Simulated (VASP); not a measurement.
# Zr3TiO8 (P-42m) in VASP: a series of runs

Zr3TiO8 is run at these levels: PBEsol; tasks: single point.

All numbers are computed with VASP 6.6.1; they aren't measurements. Logs are shortened: lines on timing, memory, paths and dates and some standing lists are left out, and cuts for length are marked.

### Step 1. The cell of the first run

The typed cell holds 12 atoms: a = 5.054 Å, b = 5.054 Å, c = 5.057 Å, α = 90.00°, β = 90.00°, γ = 90.00°.

### Step 2. Single point, PBEsol

The input, INCAR:

```
ALGO = Normal ; EDIFF = 1E-6
ENCUT = 600 ; GGA = PS
GGA_COMPAT = F ; ISIF = 2
ISMEAR = 0 ; LASPH = T
LCHARG = F ; LREAL = F
LWAVE = F ; NBANDS = 60
NELM = 120 ; PREC = Accurate
SIGMA = 0.1
```

The input, KPOINTS:

```
k-points
0
Gamma
  4 4 4
```

The input, POSCAR:

```
Zr3TiO8
1.0
    3.5734036951      3.5734036951      0.0000000000
   -3.5734036951      3.5734036951      0.0000000000
    0.0000000000      0.0000000000      5.0565524883
Ti Zr O
1 3 8
Direct
    0.0000000000      0.5000000000      0.5000000000
    0.5000000000      0.0000000000      0.5000000000
    0.0000000000      0.0000000000      0.0000000000
    0.5000000000      0.5000000000      0.0000000000
    0.2121052838      0.2878947162      0.7118250429
    0.7878947162      0.7121052838      0.7118250429
    0.2927585977      0.7927585977      0.7928889753
    0.7072414023      0.2072414023      0.7928889753
    0.2121052838      0.7121052838      0.2881749571
    0.7878947162      0.2878947162      0.2881749571
    0.2927585977      0.2072414023      0.2071110247
    0.7072414023      0.7927585977      0.2071110247
```

Potentials or basis: VASP PAW PBE potentials, release 64 (Ti_sv, Zr_sv, O).

The run is started by

```console
> cat potpaw_PBE.64/Ti_sv/POTCAR potpaw_PBE.64/Zr_sv/POTCAR potpaw_PBE.64/O/POTCAR > POTCAR
> mpirun -np 1 vasp_std > vasp.out
```

OUTCAR:

```text
EDIFF = 1E-6
   ENCUT = 600
   GGA = PS
   ISIF = 2
   ISMEAR = 0
   LASPH = T
   LREAL = F
   NELM = 120
   PREC = Accurate

 ion  position               nearest neighbor table
   1  0.000  0.500  0.500-   5 1.86   6 1.86   9 1.86  10 1.86
   2  0.500  0.000  0.500-   7 2.09   8 2.09  11 2.09  12 2.09   9 2.32  10 2.32   5 2.32   6 2.32
                             3 3.57   4 3.57   3 3.57   4 3.57   4 3.57   4 3.57   3 3.57   3 3.57
   3  0.000  0.000  0.000-   7 2.09   8 2.09  11 2.09  12 2.09   9 2.32  10 2.32   5 2.32   6 2.32
                             4 3.57   4 3.57   4 3.57   4 3.57   2 3.57   2 3.57   2 3.57   2 3.57
   4  0.500  0.500  0.000-   7 2.09   8 2.09  11 2.09  12 2.09   9 2.32  10 2.32   5 2.32   6 2.32
                             3 3.57   3 3.57   3 3.57   3 3.57   2 3.57   2 3.57   2 3.57   2 3.57
   5  0.212  0.288  0.712-   1 1.86   2 2.32   3 2.32   4 2.32
   6  0.788  0.712  0.712-   1 1.86   2 2.32   3 2.32   4 2.32
   7  0.293  0.793  0.793-   3 2.09   4 2.09   2 2.09
   8  0.707  0.207  0.793-   3 2.09   4 2.09   2 2.09
   9  0.212  0.712  0.288-   1 1.86   2 2.32   3 2.32   4 2.32
  10  0.788  0.288  0.288-   1 1.86   2 2.32   3 2.32   4 2.32
  11  0.293  0.207  0.207-   3 2.09   4 2.09   2 2.09
  12  0.707  0.793  0.207-   3 2.09   4 2.09   2 2.09

  LATTYP: Found a simple tetragonal cell.
 ALAT       =     5.0535559694
 C/A-ratio  =     1.0005929525

  Lattice vectors:

 A1 = (   3.5734036951,   3.5734036951,   0.0000000000)
 A2 = (  -3.5734036951,   3.5734036951,   0.0000000000)
 A3 = (   0.0000000000,   0.0000000000,   5.0565524883)

Analysis of symmetry for initial positions (statically):
=====================================================================
 Subroutine PRICEL returns:
 Original cell was already a primitive cell.

 Routine SETGRP: Setting up the symmetry group for a
 simple tetragonal supercell.

 Subroutine GETGRP returns: Found  8 space group operations
 (whereof  4 operations were pure point group operations)
 out of a pool of 16 trial point group operations.

The static configuration has the point symmetry D_2 .
 The point group associated with its full space group is D_2d.

Analysis of symmetry for dynamics (positions and initial velocities):
=====================================================================
 Subroutine PRICEL returns:
 Original cell was already a primitive cell.

 Routine SETGRP: Setting up the symmetry group for a
 simple tetragonal supercell.

 Subroutine GETGRP returns: Found  8 space group operations
 (whereof  4 operations were pure point group operations)
[... 130 lines left out ...]
   EFERMI =   0.00;   METHOD = LEGACY
   ISMEAR =     0;   SIGMA  =   0.10  broadening in eV -4-tet -1-fermi 0-gaus
   EFERMI_NEDOS =   21; number of points for ismear=-14 and -15
   IALGO  =     38    algorithm
   IMIX   =      4    mixing-type and parameters
     AMIX     =   0.40;   BMIX     =  1.00
     AMIX_MAG =   1.60;   BMIX_MAG =  1.00
  volume/ion in A,a.u.               =      10.76        72.62
  Fermi-wavevector in a.u.,A,eV,Ry     =   1.483027  2.802514 29.924227  2.199369
  Thomas-Fermi vector in A             =   2.596740
   LORBIT       =      0    0 simple, 1 ext, 2 COOP (PROOUT), +10 PAW based schemes
   GGA     = PS    functional components
   LHFCALC =     F    Hartree Fock is set to
   AEXX    =    0.0000 exact exchange contribution
   IVDW    =     0    specifies the selected vdW correction
   LEPSILON=     F    determine dielectric tensor
   LRPA    =     F    only Hartree local field effects (RPA)
 non-spin polarized calculation
 Gauss-broadening in eV      SIGMA  =   0.10
  energy-cutoff  :      600.00
  volume of cell :      129.14
 maximum number of plane-waves:      4337
   NGX = 21   NGY = 21   NGZ = 21

 number of electron      96.0000019 magnetization

 Free energy of the ion-electron system (eV)
  ---------------------------------------------------
  ext. energy  EPLUGINS =         0.00000000
  ---------------------------------------------------
  free energy    TOTEN  =      -118.10983227 eV

  energy without entropy =     -118.10983227  energy(sigma->0) =     -118.10983227

 E-fermi :   6.6834     XC(G=0): -12.0233

 val. band max:        6.2155820608   @ k =   0.0000   0.0000   0.5000
 cond. band min:       9.6470393724   @ k =   0.5000   0.0000   0.0000
 fundamental gap:      3.4314573116
 Fermi energy:         6.6833690418

 k-point     1 :       0.0000    0.0000    0.0000
  band No.  band energies     occupation
      1     -49.6088      2.00000
      2     -41.1935      2.00000
      3     -41.1397      2.00000
      4     -41.1377      2.00000
      5     -26.0437      2.00000
      6     -26.0435      2.00000
[... 1123 lines left out ...]
     59      11.7410      0.00000
     60      13.0012      0.00000

------------------------ aborting loop because EDIFF is reached ----------------------------------------

  FORCE on cell =-STRESS in cart. coord.  units (eV):
  Direction    XX          YY          ZZ          XY          YZ          ZX
  --------------------------------------------------------------------------------------
  -------------------------------------------------------------------------------------
  Total        0.1839665      0.1839665      0.0703546      0.0000000      0.0000000      0.0000000
  in kB        2.2824464      2.2824464      0.8728795      0.0000000      0.0000000      0.0000000
  external PRESSURE =       1.8125908 kB  Pullay stress =       0.0000000 kB

 VOLUME and BASIS-vectors are now :
 -----------------------------------------------------------------------------
  energy-cutoff  :      600.00
  volume of cell :      129.14
      direct lattice vectors                 reciprocal lattice vectors
     3.573403695  3.573403695  0.000000000     0.139922618  0.139922618  0.000000000
    -3.573403695  3.573403695  0.000000000    -0.139922618  0.139922618  0.000000000
     0.000000000  0.000000000  5.056552488     0.000000000  0.000000000  0.197763200

 POSITION                                       TOTAL-FORCE (eV/Angst)
 -----------------------------------------------------------------------------------
     -1.78670      1.78670      2.52828        -0.000000     -0.000000     -0.000000
      1.78670      1.78670      2.52828        -0.000000     -0.000000     -0.000000
      0.00000      0.00000      0.00000        -0.000000     -0.000000     -0.000000
      0.00000      3.57340      0.00000        -0.000000     -0.000000     -0.000000
     -0.27083      1.78670      3.59938         0.048492     -0.000000      0.036538
      0.27083      5.36011      3.59938        -0.048492     -0.000000      0.036538
     -1.78670      3.87899      4.00928        -0.000000     -0.009411     -0.004346
      1.78670      3.26782      4.00928        -0.000000      0.009411     -0.004346
     -1.78670      3.30258      1.45717        -0.000000      0.048492     -0.036538
      1.78670      3.84423      1.45717        -0.000000     -0.048492     -0.036538
      0.30559      1.78670      1.04727        -0.009411     -0.000000      0.004346
     -0.30559      5.36011      1.04727         0.009411     -0.000000      0.004346
 -----------------------------------------------------------------------------------
    total drift:                               -0.000000     -0.000001      0.000000

  FREE ENERGIE OF THE ION-ELECTRON SYSTEM (eV)
  ---------------------------------------------------
  free  energy   TOTEN  =      -118.1098322702 eV

  energy  without entropy=     -118.1098322702  energy(sigma->0) =     -118.10983227
```

OSZICAR:

```text
N       E                     dE             d eps       ncg     rms          rms(c)
DAV:   1     0.122521243808E+04    0.12252E+04   -0.56093E+04  2160   0.192E+03
DAV:   2     0.135572855176E+02   -0.12117E+04   -0.11436E+04  2456   0.528E+02
DAV:   3    -0.133156638729E+03   -0.14671E+03   -0.14466E+03  2680   0.180E+02
DAV:   4    -0.142540053277E+03   -0.93834E+01   -0.93660E+01  3552   0.397E+01
DAV:   5    -0.143004112213E+03   -0.46406E+00   -0.46392E+00  2928   0.669E+00    0.511E+01
DAV:   6    -0.118317425385E+03    0.24687E+02   -0.12828E+02  3012   0.640E+01    0.214E+01
DAV:   7    -0.118689458908E+03   -0.37203E+00   -0.18640E+01  3096   0.263E+01    0.147E+01
DAV:   8    -0.118102146864E+03    0.58731E+00   -0.15953E+00  3180   0.106E+01    0.612E+00
DAV:   9    -0.118116568772E+03   -0.14422E-01   -0.45291E-01  2872   0.317E+00    0.144E+00
DAV:  10    -0.118116690332E+03   -0.12156E-03   -0.16259E-01  3064   0.282E+00    0.918E-01
DAV:  11    -0.118109508645E+03    0.71817E-02   -0.33876E-02  2916   0.126E+00    0.201E-01
DAV:  12    -0.118109815339E+03   -0.30669E-03   -0.28331E-03  2640   0.270E-01    0.695E-02
DAV:  13    -0.118109831351E+03   -0.16012E-04   -0.49560E-04  3284   0.121E-01    0.384E-02
DAV:  14    -0.118109835857E+03   -0.45054E-05   -0.89338E-05  2756   0.496E-02    0.332E-02
DAV:  15    -0.118109832395E+03    0.34617E-05   -0.25827E-05  2660   0.243E-02    0.884E-03
DAV:  16    -0.118109832270E+03    0.12486E-06   -0.19320E-06  1888   0.121E-02
   1 F= -.11810983E+03 E0= -.11810983E+03  d E =-.163433E-11
```

stdout:

```text
POSCAR found type information on POSCAR TiZrO
 POSCAR found :  3 types and      12 ions
 scaLAPACK will be used
 -----------------------------------------------------------------------------
|                                                                             |
|                                                                             |
|     You enforced a specific xc type in the INCAR file but a different       |
|     I HOPE YOU KNOW WHAT YOU ARE DOING!                                     |
|                                                                             |
 -----------------------------------------------------------------------------

 LDA part: xc-table for (Slater+PW92), standard interpolation
 POSCAR, INCAR and KPOINTS ok, starting setup
 FFT: planning ... GRIDC
 FFT: planning ... GRID_SOFT
 FFT: planning ... GRID
 WAVECAR not read
 entering main loop
```

Wall time 3.5 min (1 thread of Oxide Virtual Turin-like, shared host); peak memory 0.28 GiB.

What came out:

```yaml
Free_energy: -118.1098 eV
Pressure: 0.2 GPa
Largest_force: 0.061 eV/Å
Band_gap_on_the_k_mesh: 3.43 eV
```

Forces in eV/Å, atoms in the order of the input:
```
Ti   0.000  0.000  0.000
Zr   0.000  0.000  0.000
Zr   0.000  0.000  0.000
Zr   0.000  0.000  0.000
O    0.048  0.000  0.037
O   -0.048  0.000  0.037
O    0.000 -0.009 -0.004
O    0.000  0.009 -0.004
O    0.000  0.048 -0.037
O    0.000 -0.048 -0.037
O   -0.009  0.000  0.004
O    0.009  0.000  0.004
```

Caveat: the PAW data sets were made with another functional, which shifts forces and pressure a little. A k mesh can miss the band edges.

### Step 3. Single point, PBEsol

The input, INCAR:

```
PREC     = Accurate       # precision mode
ENCUT    = 600            # plane-wave cutoff, eV
EDIFF    = 1E-6           # SCF threshold, eV
ISMEAR   = 0              # smearing method
SIGMA    = 0.02           # smearing width, eV
LREAL    = F              # projectors in reciprocal space
LASPH    = T              # aspherical terms in the spheres
NELM     = 120            # most SCF steps
ALGO     = Normal         # electronic algorithm
ISIF     = 2              # what is computed and relaxed
LWAVE    = F              # write WAVECAR
LCHARG   = F              # write CHGCAR
GGA      = PS             # functional
NBANDS   = 60             # bands
GGA_COMPAT= F
```

The input, KPOINTS:

```
Automatic mesh
0
Gamma
  6 6 6
```

The input, POSCAR:

```
Zr3TiO8
1.0
    3.5731980119      3.5731980119      0.0000000000
   -3.5731980119      3.5731980119      0.0000000000
    0.0000000000      0.0000000000      5.0539367010
Ti Zr O
1 3 8
Direct
    0.0000000000      0.5000000000      0.5000000000
    0.5000000000      0.0000000000      0.5000000000
    0.0000000000      0.0000000000      0.0000000000
    0.5000000000      0.5000000000      0.0000000000
    0.2121210497      0.2878789503      0.7118904228
    0.7878789503      0.7121210497      0.7118904228
    0.2927594120      0.7927594120      0.7929037622
    0.7072405880      0.2072405880      0.7929037622
    0.2121210497      0.7121210497      0.2881095772
    0.7878789503      0.2878789503      0.2881095772
    0.2927594120      0.2072405880      0.2070962378
    0.7072405880      0.7927594120      0.2070962378
```

Potentials or basis: VASP PAW PBE potentials, release 64 (Ti_sv, Zr_sv, O).

The run is started by

```console
> cat potpaw_PBE.64/Ti_sv/POTCAR potpaw_PBE.64/Zr_sv/POTCAR potpaw_PBE.64/O/POTCAR > POTCAR
> mpirun -np 1 vasp_std > vasp.out
```

Wall time 9 min (1 thread of Oxide Virtual Turin-like, shared host); peak memory 0.39 GiB.

Results (log left out):

- Free energy: -118.1098 eV
- Pressure: 0.3 GPa
- Largest force: 0.056 eV/Å
- Band gap on the k mesh: 3.43 eV

Forces in eV/Å, atoms in the order of the input:
```
Ti   0.000  0.000  0.000
Zr   0.000  0.000  0.000
Zr   0.000  0.000  0.000
Zr   0.000  0.000  0.000
O    0.045  0.000  0.034
O   -0.045  0.000  0.034
O    0.000 -0.011 -0.010
O    0.000  0.011 -0.010
O    0.000  0.045 -0.034
O    0.000 -0.045 -0.034
O   -0.011  0.000  0.010
O    0.011  0.000  0.010
```

Levels at points of the mesh, in eV from the valence-band top:
```tsv
k point	band 44	band 45	band 46	band 47	band 48	band 49	band 50	band 51	band 52	band 53
(0.00, 0.00, 0.00)	-1.10	-1.10	-0.05	-0.05	-0.05	3.58	3.59	4.19	4.19	5.22
(0.50, 0.00, 0.00)	-0.61	-0.61	-0.57	0.00	0.00	3.43	3.68	4.38	4.73	4.88
(0.50, 0.50, 0.00)	-1.18	-0.77	-0.72	-0.30	-0.30	3.63	3.96	4.13	4.13	4.63
(0.00, 0.00, 0.50)	-0.62	-0.62	-0.57	0.00	0.00	3.43	3.68	4.38	4.73	4.88
(0.50, 0.00, 0.50)	-1.18	-0.77	-0.72	-0.30	-0.30	3.64	3.96	4.13	4.13	4.63
(0.50, 0.50, 0.50)	-1.19	-1.19	-0.78	-0.78	-0.77	3.44	3.44	4.33	4.33	4.33
```

Caveat: the PAW data sets were made with another functional, which shifts forces and pressure a little. A k mesh can miss the band edges.
